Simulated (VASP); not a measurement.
Energy against volume of MnSb (NiAs type). Level of theory: revPBE GGA, VASP's PBE PAW potentials (set 64) (plane waves; VASP). Run with 520 eV cut-off, 9×9×6 Γ-centred mesh, first-order Methfessel-Paxton smearing of 0.10 eV, potentials Mn_pv Sb.

Shape and ions are relaxed at each volume.

```csv
V (Å³/atom),E (eV/atom)
20.390,-6.27611
21.021,-6.27954
21.652,-6.27588
22.282,-6.26634
```

Problem. Fit these four points and predict the energy of the run at 19.760 Å³/atom.

Solution. A cubic in V^(−2/3), the third-order Birch-Murnaghan form, passes through the four points with V0 = 20.99 Å³/atom and B0 = 60 GPa, and gives -6.2642 eV/atom there. The run gave -6.2647 eV/atom, -0.5 meV/atom from the fit; all five points give B0 = 59 GPa.

The compound is MnSb in the NiAs type structure. It was relaxed first.
